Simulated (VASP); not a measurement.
Data:

```xyz
4
Lattice="4.1064 0.0000 0.0000 0.0000 4.1064 0.0000 0.0000 0.0000 4.1064" Properties=species:S:1:pos:R:3 pbc="T T T"
Sc    -0.2000     0.0000     0.0000
Al     0.0000     2.0532     2.0532
Al     2.0532     0.0000     2.0532
Al     2.0532     2.0532     0.0000
```

All values below come from PBE GGA, VASP's PBE PAW potentials (set 64) (plane waves; VASP). Settings: 480 eV cut-off, 8×8×8 Γ-centred mesh, first-order Methfessel-Paxton smearing of 0.10 eV, potentials Sc_sv Al.

Task: Predict the energy per atom (σ→0), pressure, largest force, band gap (on the k-mesh) with the smallest direct gap where there is one.

Result: 
The band gap (on the k-mesh) is none (metal, semimetal or under 0.01 eV) and the energy per atom (σ→0) is -4.777 eV/atom. The pressure comes out as 1.00 GPa and the largest force comes out as 1.881 eV/Å.

The compound is Al3Sc in the L1_2 structure. This cell was strained or had an atom moved on purpose.
